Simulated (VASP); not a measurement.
Level of theory: PBE GGA, VASP's PBE PAW potentials (set 64) (plane waves; VASP 6.6.1).

VASP ran on this input.

File POSCAR:
```
Sn26Se27
1
    0.0000000000     9.0755871008     9.0755871008
    9.0755871008     0.0000000000     9.0755871008
    9.0755871008     9.0755871008     0.0000000000
Sn Se
26 27
Direct
  0.0000000000   0.0000000000   0.0000000000
  0.0000000000   0.0000000000   0.3333330000
  0.0000000000   0.0000000000   0.6666670000
  0.0000000000   0.3333330000   0.0000000000
  0.0000000000   0.3333330000   0.3333330000
  0.0000000000   0.3333330000   0.6666670000
  0.0000000000   0.6666670000   0.0000000000
  0.0000000000   0.6666670000   0.3333330000
  0.0000000000   0.6666670000   0.6666670000
  0.3333330000   0.0000000000   0.0000000000
  0.3333330000   0.0000000000   0.3333330000
  0.3333330000   0.0000000000   0.6666670000
  0.3333330000   0.3333330000   0.0000000000
  0.3333330000   0.3333330000   0.3333330000
  0.3333330000   0.6666670000   0.0000000000
  0.3333330000   0.6666670000   0.3333330000
  0.3333330000   0.6666670000   0.6666670000
  0.6666670000   0.0000000000   0.0000000000
  0.6666670000   0.0000000000   0.3333330000
  0.6666670000   0.0000000000   0.6666670000
  0.6666670000   0.3333330000   0.0000000000
  0.6666670000   0.3333330000   0.3333330000
  0.6666670000   0.3333330000   0.6666670000
  0.6666670000   0.6666670000   0.0000000000
  0.6666670000   0.6666670000   0.3333330000
  0.6666670000   0.6666670000   0.6666670000
  0.1666670000   0.1666670000   0.1666670000
  0.1666670000   0.1666670000   0.5000000000
  0.1667120000   0.1629380000   0.8376900000
  0.1666670000   0.5000000000   0.1666670000
  0.1653590000   0.4983060000   0.5057030000
  0.1670030000   0.5019320000   0.8366050000
  0.1666670000   0.8333330000   0.1666670000
  0.1666670000   0.8333330000   0.5000000000
  0.1666670000   0.8333330000   0.8333330000
  0.5000000000   0.1666670000   0.1666670000
  0.4987480000   0.1628560000   0.4997090000
  0.5023960000   0.1678970000   0.8358180000
  0.5000000000   0.5000000000   0.1666670000
  0.4983490000   0.5038800000   0.4984550000
  0.5000000000   0.5000000000   0.8333330000
  0.5000000000   0.8333330000   0.1666670000
  0.5000000000   0.8333330000   0.5000000000
  0.5000000000   0.8333330000   0.8333330000
  0.8333330000   0.1666670000   0.1666670000
  0.8333330000   0.1666670000   0.5000000000
  0.8333330000   0.1666670000   0.8333330000
  0.8333330000   0.5000000000   0.1666670000
  0.8333330000   0.5000000000   0.5000000000
  0.8333330000   0.5000000000   0.8333330000
  0.8333330000   0.8333330000   0.1666670000
  0.8333330000   0.8333330000   0.5000000000
  0.8333330000   0.8333330000   0.8333330000
```

### INCAR
```
SYSTEM=Sn26Se27
PREC=Normal; ENCUT=400; LREAL=Auto
LASPH=T; ISYM=0; NELECT=268.0
EDIFF=1E-5; NELM=100; NELMIN=4
ALGO=Fast; LMAXMIX=4
ISMEAR=0; SIGMA=0.05
GGA=PE
IBRION=2; NSW=60; ISIF=2
EDIFFG=-0.03
LWAVE=F; LCHARG=F
```

KPOINTS:
```
kpoints
0
Gamma
1 1 1
0 0 0
```

POTCAR, in this order: Sn Se (PBE.64 set). Program: vasp_gam.

Output of the run:

**OSZICAR**
```
       N       E                     dE             d eps       ncg     rms          rms(c)
DAV:   1     0.189324371542E+04    0.18932E+04   -0.97405E+04   324   0.117E+03
DAV:   2     0.816235731794E+02   -0.18116E+04   -0.17388E+04   464   0.213E+02
DAV:   3    -0.204046361941E+03   -0.28567E+03   -0.28078E+03   392   0.877E+01
DAV:   4    -0.219759386649E+03   -0.15713E+02   -0.15551E+02   432   0.201E+01
DAV:   5    -0.220168892107E+03   -0.40951E+00   -0.40610E+00   400   0.333E+00    0.182E+01
RMM:   6    -0.214468172003E+03    0.57007E+01   -0.13267E+01   325   0.448E+00    0.109E+01
RMM:   7    -0.214852414084E+03   -0.38424E+00   -0.14813E+01   328   0.414E+00    0.403E+00
RMM:   8    -0.214672885102E+03    0.17953E+00   -0.31360E+00   324   0.269E+00    0.124E+00
RMM:   9    -0.214594447714E+03    0.78437E-01   -0.34770E-01   337   0.103E+00    0.292E-01
RMM:  10    -0.214609299456E+03   -0.14852E-01   -0.15732E-01   380   0.425E-01    0.306E-01
RMM:  11    -0.214606227193E+03    0.30723E-02   -0.31529E-02   326   0.250E-01    0.111E-01
RMM:  12    -0.214608035883E+03   -0.18087E-02   -0.13440E-02   401   0.132E-01    0.149E-01
RMM:  13    -0.214607244244E+03    0.79164E-03   -0.16837E-03   334   0.513E-02    0.938E-02
RMM:  14    -0.214606799445E+03    0.44480E-03   -0.28141E-03   337   0.582E-02    0.240E-02
RMM:  15    -0.214606877004E+03   -0.77559E-04   -0.90958E-04   384   0.315E-02    0.168E-02
RMM:  16    -0.214606887003E+03   -0.99993E-05   -0.92330E-05   298   0.122E-02
   1 F= -.21460689E+03 E0= -.21460689E+03  d E =-.214607E+03
       N       E                     dE             d eps       ncg     rms          rms(c)
DAV:   1    -0.214724910314E+03   -0.11803E+00   -0.21007E+00   384   0.250E+00    0.667E-01
RMM:   2    -0.214731500932E+03   -0.65906E-02   -0.17552E-01   333   0.696E-01    0.185E-01
RMM:   3    -0.214734891257E+03   -0.33903E-02   -0.46261E-02   381   0.293E-01    0.190E-01
RMM:   4    -0.214734637108E+03    0.25415E-03   -0.37583E-03   337   0.103E-01    0.117E-01
RMM:   5    -0.214734927097E+03   -0.28999E-03   -0.32774E-03   338   0.740E-02    0.566E-02
RMM:   6    -0.214734665125E+03    0.26197E-03   -0.46588E-04   332   0.335E-02    0.362E-02
RMM:   7    -0.214734645380E+03    0.19744E-04   -0.10597E-03   340   0.281E-02    0.204E-02
RMM:   8    -0.214734639328E+03    0.60525E-05   -0.12200E-04   288   0.152E-02    0.122E-02
RMM:   9    -0.214734642806E+03   -0.34778E-05   -0.40633E-05   223   0.745E-03
   2 F= -.21473464E+03 E0= -.21473464E+03  d E =-.127756E+00
       N       E                     dE             d eps       ncg     rms          rms(c)
DAV:   1    -0.214799227639E+03   -0.64588E-01   -0.94493E+00   344   0.535E+00    0.145E+00
RMM:   2    -0.214828700826E+03   -0.29473E-01   -0.79657E-01   334   0.151E+00    0.470E-01
RMM:   3    -0.214842820972E+03   -0.14120E-01   -0.19845E-01   379   0.626E-01    0.410E-01
RMM:   4    -0.214841668630E+03    0.11523E-02   -0.15150E-02   340   0.215E-01    0.253E-01
RMM:   5    -0.214842644924E+03   -0.97629E-03   -0.11427E-02   339   0.144E-01    0.116E-01
RMM:   6    -0.214841891635E+03    0.75329E-03   -0.14384E-03   342   0.609E-02    0.961E-02
RMM:   7    -0.214841587827E+03    0.30381E-03   -0.24782E-03   350   0.451E-02    0.534E-02
RMM:   8    -0.214841642501E+03   -0.54674E-04   -0.21274E-04   320   0.216E-02    0.394E-02
RMM:   9    -0.214841632254E+03    0.10246E-04   -0.21271E-04   326   0.160E-02    0.768E-03
RMM:  10    -0.214841632893E+03   -0.63901E-06   -0.57488E-05   248   0.798E-03
   3 F= -.21484163E+03 E0= -.21484163E+03  d E =-.234746E+00
       N       E                     dE             d eps       ncg     rms          rms(c)
DAV:   1    -0.214867479729E+03   -0.25847E-01   -0.10913E+00   344   0.190E+00    0.455E-01
RMM:   2    -0.214872664884E+03   -0.51852E-02   -0.77527E-02   328   0.527E-01    0.810E-02
RMM:   3    -0.214873979814E+03   -0.13149E-02   -0.16595E-02   379   0.217E-01    0.133E-01
RMM:   4    -0.214873926429E+03    0.53386E-04   -0.16667E-03   337   0.710E-02    0.723E-02
RMM:   5    -0.214873951457E+03   -0.25028E-04   -0.65596E-04   335   0.383E-02    0.221E-02
RMM:   6    -0.214873942090E+03    0.93674E-05   -0.14921E-04   315   0.166E-02    0.159E-02
RMM:   7    -0.214873939687E+03    0.24030E-05   -0.16239E-04   300   0.138E-02    0.785E-03
RMM:   8    -0.214873936146E+03    0.35405E-05   -0.23932E-05   215   0.756E-03
   4 F= -.21487394E+03 E0= -.21487394E+03  d E =-.323033E-01
       N       E                     dE             d eps       ncg     rms          rms(c)
DAV:   1    -0.214879567280E+03   -0.56276E-02   -0.34051E+00   336   0.336E+00    0.808E-01
RMM:   2    -0.214895686303E+03   -0.16119E-01   -0.24255E-01   327   0.933E-01    0.142E-01
RMM:   3    -0.214899915349E+03   -0.42290E-02   -0.52888E-02   378   0.387E-01    0.234E-01
RMM:   4    -0.214899746459E+03    0.16889E-03   -0.52941E-03   337   0.127E-01    0.126E-01
RMM:   5    -0.214899847195E+03   -0.10074E-03   -0.21458E-03   335   0.681E-02    0.386E-02
RMM:   6    -0.214899808695E+03    0.38500E-04   -0.45819E-04   361   0.296E-02    0.276E-02
RMM:   7    -0.214899806892E+03    0.18028E-05   -0.53206E-04   333   0.250E-02    0.145E-02
RMM:   8    -0.214899793764E+03    0.13128E-04   -0.81095E-05   275   0.138E-02    0.718E-03
RMM:   9    -0.214899795623E+03   -0.18586E-05   -0.26361E-05   211   0.655E-03
   5 F= -.21489980E+03 E0= -.21489980E+03  d E =-.581627E-01
       N       E                     dE             d eps       ncg     rms          rms(c)
DAV:   1    -0.214899800987E+03   -0.72232E-05   -0.99238E-02   392   0.574E-01    0.135E-01
RMM:   2    -0.214900270711E+03   -0.46972E-03   -0.69897E-03   325   0.158E-01    0.244E-02
RMM:   3    -0.214900389935E+03   -0.11922E-03   -0.14716E-03   377   0.653E-02    0.399E-02
RMM:   4    -0.214900385667E+03    0.42681E-05   -0.15267E-04   327   0.220E-02    0.203E-02
RMM:   5    -0.214900388666E+03   -0.29993E-05   -0.57167E-05   257   0.116E-02
   6 F= -.21490039E+03 E0= -.21490039E+03  d E =-.587558E-01
       N       E                     dE             d eps       ncg     rms          rms(c)
DAV:   1    -0.214901123122E+03   -0.73746E-03   -0.11693E-01   344   0.625E-01    0.158E-01
RMM:   2    -0.214901789643E+03   -0.66652E-03   -0.84862E-03   326   0.172E-01    0.226E-02
RMM:   3    -0.214901941529E+03   -0.15189E-03   -0.15809E-03   365   0.723E-02    0.412E-02
RMM:   4    -0.214901942601E+03   -0.10724E-05   -0.20757E-04   345   0.248E-02    0.244E-02
RMM:   5    -0.214901940352E+03    0.22491E-05   -0.68853E-05   281   0.132E-02
   7 F= -.21490194E+03 E0= -.21490194E+03  d E =-.155169E-02
       N       E                     dE             d eps       ncg     rms          rms(c)
DAV:   1    -0.214901508877E+03    0.43372E-03   -0.14547E-01   368   0.696E-01    0.180E-01
RMM:   2    -0.214902330515E+03   -0.82164E-03   -0.10810E-02   328   0.193E-01    0.289E-02
RMM:   3    -0.214902525410E+03   -0.19489E-03   -0.20374E-03   366   0.811E-02    0.448E-02
RMM:   4    -0.214902524835E+03    0.57506E-06   -0.25418E-04   350   0.280E-02    0.252E-02
RMM:   5    -0.214902525529E+03   -0.69444E-06   -0.87449E-05   294   0.148E-02
   8 F= -.21490253E+03 E0= -.21490253E+03  d E =-.213686E-02
```

OUTCAR:
```
------------------------ aborting loop because EDIFF is reached ----------------------------------------
  FORCE on cell =-STRESS in cart. coord.  units (eV):
  Direction    XX          YY          ZZ          XY          YZ          ZX
  --------------------------------------------------------------------------------------
  Total        2.6726946      2.6021493      2.6006218     -0.0100152     -0.0072435      0.0098697
  in kB        2.8642158      2.7886153      2.7869783     -0.0107328     -0.0077626      0.0105769
  external PRESSURE =       2.8132698 kB  Pullay stress =       0.0000000 kB
  volume of cell :     1495.04
      direct lattice vectors                 reciprocal lattice vectors
     0.000000000  9.075587101  9.075587101    -0.055092855  0.055092855  0.055092855
     9.075587101  0.000000000  9.075587101     0.055092855 -0.055092855  0.055092855
     9.075587101  9.075587101  0.000000000     0.055092855  0.055092855 -0.055092855
 POSITION                                       TOTAL-FORCE (eV/Angst)
 -----------------------------------------------------------------------------------
      9.07590      0.00355      9.07454        -0.003910     -0.003522      0.015368
     12.08087     12.08074     18.13149        -0.001451      0.002031      0.006473
     15.14264     15.14240     18.13359        -0.006062     -0.001681      0.002342
     12.03616      9.07437      3.09011        -0.007490      0.000630      0.005621
      6.06738     12.08001     12.11819        -0.006009      0.002358      0.000652
      9.07462      6.11646      3.09117        -0.004954      0.002616      0.003857
      6.05330      0.00169      6.05167        -0.021664     -0.000514     -0.001700
      9.07666      3.03002      6.04792        -0.007989      0.011305      0.007085
     12.03464      6.11616      6.05048        -0.009752      0.007627      0.003538
      9.07416     12.03678      3.08830        -0.001598     -0.004069      0.007119
     12.08024      6.06721     12.11924        -0.000233     -0.003787     -0.001845
      6.11400      9.07423      3.09026         0.002400     -0.001981      0.003240
     12.03743     12.03660      6.05110        -0.008744     -0.006802      0.000532
      6.11611      6.11780      6.05024         0.002016      0.001403      0.001019
      6.06663      3.00766      9.05835        -0.006819     -0.002515     -0.002240
      9.07451      6.11631      9.00832        -0.004215      0.004048     -0.001992
     12.03480      9.07407      9.01121        -0.007724     -0.001350     -0.003057
      9.07411     15.12320      6.05321         0.005119     -0.012621     -0.005072
     12.09690      9.07541     15.12455         0.020347     -0.002474      0.003776
      6.11207     12.03409      6.05073         0.010916     -0.006540      0.000964
      3.00503      6.06847      9.05726         0.000393     -0.005788     -0.000438
      6.11445      9.07378      9.00907         0.004875     -0.001674     -0.003321
      9.07446     12.03464      9.01355        -0.001790     -0.006027     -0.005460
      6.06727      6.06841     12.11982        -0.003592     -0.004500     -0.002712
      9.07384      9.07351     12.10128         0.001327      0.001545     -0.012842
     12.08031     12.08068     12.11955        -0.000787     -0.001006     -0.008257
      3.03505      3.03644      3.02325         0.007434      0.005257     -0.005249
      6.04853      6.04683      3.01711         0.003087      0.002247     -0.006348
      9.07860      9.08682      2.97079         0.001135     -0.006462     -0.002509
      6.04388      3.04405      6.04849        -0.000532      0.005477     -0.004869
      9.08214      6.01342      6.04430        -0.003142     -0.018409      0.003188
     12.15665      9.08581      6.05326         0.005087     -0.012619     -0.005157
      9.07868      3.04130      9.09091         0.006466      0.008232     -0.001848
     12.10986      6.04721      9.08149         0.003621      0.002504      0.001632
     15.11870      9.07637      9.08304         0.004009      0.003532     -0.002374
      3.05020      6.04219      6.04870        -0.008647      0.002398     -0.000647
      6.00313      9.07608      6.04038         0.002575      0.005585      0.019858
      9.08457     12.15785      6.05366        -0.010247     -0.000635     -0.005807
      6.04986      6.04641      9.07721         0.000530      0.003977      0.003435
      9.08197      9.07476      9.12410         0.001576      0.010482      0.005858
     12.11070     12.10889      9.08291         0.005217      0.009486      0.004621
      9.07888      6.04506     12.08180         0.004479      0.002244      0.006769
     12.11687      9.07936     12.08896         0.002445      0.005706      0.000209
     15.12270     12.10962     12.09539         0.001824      0.007601     -0.002999
      3.04513      9.07820      9.09177         0.009132      0.002260     -0.003819
      6.05004     12.10516      9.08092        -0.000715      0.004643     -0.000557
      9.07934     15.11358      9.08792         0.003832      0.005324     -0.001715
      6.04181      9.07764     12.08000         0.006402      0.001862      0.002062
      9.07761     12.12196     12.09107         0.005597     -0.002728     -0.001774
     12.11026     15.12479     12.09538         0.008725      0.002715     -0.002905
      9.07935      9.08551     15.12609         0.000983     -0.013786     -0.002701
     12.12305     12.12407     15.12602        -0.002236     -0.004928     -0.004352
     15.11707     15.11119     15.12269        -0.001246      0.001321     -0.004655
 -----------------------------------------------------------------------------------
    total drift:                                0.013324     -0.001329      0.001076
  FREE ENERGIE OF THE ION-ELECTRON SYSTEM (eV)
  ---------------------------------------------------
  free  energy   TOTEN  =      -214.9025255290 eV

  energy  without entropy=     -214.9025255290  energy(sigma->0) =     -214.90252553

 reached required accuracy - stopping structural energy minimisation
```
(Selected blocks of OUTCAR.)

File CONTCAR:
```
Sn26Se27
   1.00000000000000
     0.0000000000000000    9.0755871008000000    9.0755871008000000
     9.0755871008000000    0.0000000000000000    9.0755871008000000
     9.0755871008000000    9.0755871008000000    0.0000000000000000
  Sn              Se
    26    27
Direct
     0.0001202947438094    0.9997643656747884    0.0002704495452351
     0.9989086215375811    0.9989227754813492    0.3322159994311973
     0.9990177040267399    0.9990442639624917    0.6694579332357233
     0.0070694306381421    0.3334170267504174    0.9927959769220770
     0.9988790934221649    0.3363725662085941    0.3321657329403563
     0.0073281526499426    0.3332751219654330    0.6666181062125625
     0.0000035224274225    0.6668039911784736    0.0001828634698010
     0.0000707837813824    0.6663241161102861    0.3337941288931126
     0.0072722420209260    0.6594039306543046    0.6666414277856086
     0.3333626627479682    0.0069237045590129    0.9929188604682549
     0.3364084798369903    0.9989582522286693    0.3321112262614534
     0.3333390937219932    0.0071633064545960    0.6665116862928895
     0.3333268523764119    0.3334180883297901    0.9929349796051052
     0.3334184077397259    0.3332320288371086    0.3406760092307601
     0.3305233648998442    0.6675778740487655    0.0008782577224151
     0.3333180370145646    0.6592698351562289    0.3406114243213736
     0.3333383390328220    0.6595686685865377    0.6664944066548119
     0.6667502348323657    0.0002267557765753    0.9996104123446139
     0.6667917670845108    0.9997174614416721    0.3331885043335218
     0.6596134863097682    0.0070908903791089    0.6663717458756043
     0.6677640118607834    0.3302162211861835    0.0008947832592974
     0.6593731653947025    0.3332977012694514    0.3404271762976071
     0.6596669370487115    0.3334974587813400    0.6663788188242358
     0.6677782715106030    0.6676525136148298    0.0008742952466964
     0.6666756193848502    0.6667122462110048    0.3330952494787930
     0.6677208547602471    0.6676803668157484    0.6633969331095885
     0.1666358273480463    0.1664833008515659    0.1679360279932267
     0.1661271823681436    0.1663148269497086    0.5001472770126142
     0.1641224477779655    0.1632166350605704    0.8371153568099399
     0.1679595073236777    0.4984976387313463    0.1674513831055981
     0.1639328258015612    0.5020622058101128    0.4986601115355550
     0.1643095848661995    0.5026732695177224    0.8368163527088024
     0.1682275324048077    0.8334608088759279    0.1668798637288844
     0.1663169046444543    0.8343336334910417    0.4999995932484694
     0.1675211415753932    0.8333005028613918    0.8325646405912195
     0.4980774747954635    0.1684026964117610    0.1676853222005507
     0.5020793545750634    0.1634839134260224    0.4979750078181219
     0.5028291448715226    0.1641974660962845    0.8367917964124962
     0.4998995978576196    0.5002795442782418    0.1663281616359819
     0.5022757383437527    0.5030701404657977    0.4976331024356038
     0.5003040532699226    0.5005030960129374    0.8339227239285356
     0.4984786924800964    0.8327626016313603    0.1676002455010186
     0.4986700920605351    0.8333604049970423    0.5017451328287166
     0.5003703770978436    0.8323689055120885    0.8339364681939571
     0.8332708818422406    0.1685120670126812    0.1670174925077571
     0.8338876108316863    0.1666998336552855    0.4999279981725403
     0.8331225492787934    0.1682360059324457    0.8321777416965319
     0.8327740319950002    0.4982692065328864    0.1674523579094492
     0.8338531774517624    0.4984095848325730    0.5018134287880360
     0.8324484076014058    0.5002895159521206    0.8340877818165605
     0.8336788867053545    0.8330000742614109    0.1674148823392357
     0.8333921485872173    0.8332795627913266    0.5025074304644245
     0.8328283954394980    0.8334760263855877    0.8322089308534740
```

The cell is charged, with a uniform compensating background. The supercell is sampled at Γ alone, which is coarse: total energies, pressure and levels can be off, energies of defects by several tenths of an eV.

The cell is a supercell with a defect, built from a database entry that may be metastable or hypothetical: vac_Sn, charge -2. The run is not spin-polarised, so no state with unpaired spins was tried.
